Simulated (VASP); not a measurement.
A convergence study with VASP on Bi2Te3 (space group no. 166 when undisturbed): a few settings are varied, all else stays as given below, so the limit is that of these other settings. One atom is moved off its site, so that forces are finite.

```
Bi2Te3
1.0
   10.29289    -2.20095     0.00000
   10.29289     2.20095     0.00000
    9.82226     0.00000     3.78299
Bi Te
2 3
Direct
  0.40163   0.40163   0.40163
  0.60000   0.60000   0.60000
  0.00000   0.00000   0.00000
  0.21000   0.21000   0.21000
  0.79000   0.79000   0.79000
```

Calculation: PBE GGA, VASP's PBE PAW potentials (set 64) (plane waves; VASP 6.6.1). The last row used: 300 eV cut-off, 7×7×7 Γ-centred mesh, Fermi-Dirac smearing of 0.010 eV, potentials Bi_d Te.

Unless said otherwise, spin-orbit coupling is left out, though it shifts the bands of the heavy elements here. Gaps are read on the run's mesh, which can miss a band edge.

```
setting        E (eV/atom)  pressure (GPa)  largest force (eV/Å)  gap on the mesh (eV)  irreducible k-points
-------------  -----------  --------------  --------------------  --------------------  --------------------
EDIFF = 1E-01      -3.6685            3.17                 0.415                 0.270                    44
EDIFF = 1E-02      -3.6688             ___                   ___                   ___                    44
EDIFF = 1E-03      -3.6688            1.59                 0.335                 0.279                    44
EDIFF = 1E-04      -3.6689             ___                 0.366                 0.282                    44
EDIFF = 1E-05      -3.6689            1.36                 0.366                 0.283                    44
EDIFF = 1E-06      -3.6689            1.36                 0.367                 0.283                    44
EDIFF = 1E-07      -3.6689            1.37                 0.367                 0.282                    44
EDIFF = 1E-08      -3.6689            1.37                 0.367                 0.282                    44
EDIFF = 1E-10      -3.6689            1.37                 0.367                 0.282                    44
EDIFF = 1E-12      -3.6689            1.37                 0.367                 0.282                    44
```

### Question
Some entries are withheld; supply them.

### Answer

- EDIFF = 1E-02, pressure (GPa): 2.04
- EDIFF = 1E-02, largest force (eV/Å): 0.406
- EDIFF = 1E-02, gap on the mesh (eV): 0.280
- EDIFF = 1E-04, pressure (GPa): 1.40

Left out are rungs that failed or repeat a setting and relaxations that didn't move; long series are thinned to 24 rows.

The structure is a typed Bi2Te3 crystal (space group no. 166). The cell was not relaxed at this level, it is distorted from the ideal structure.
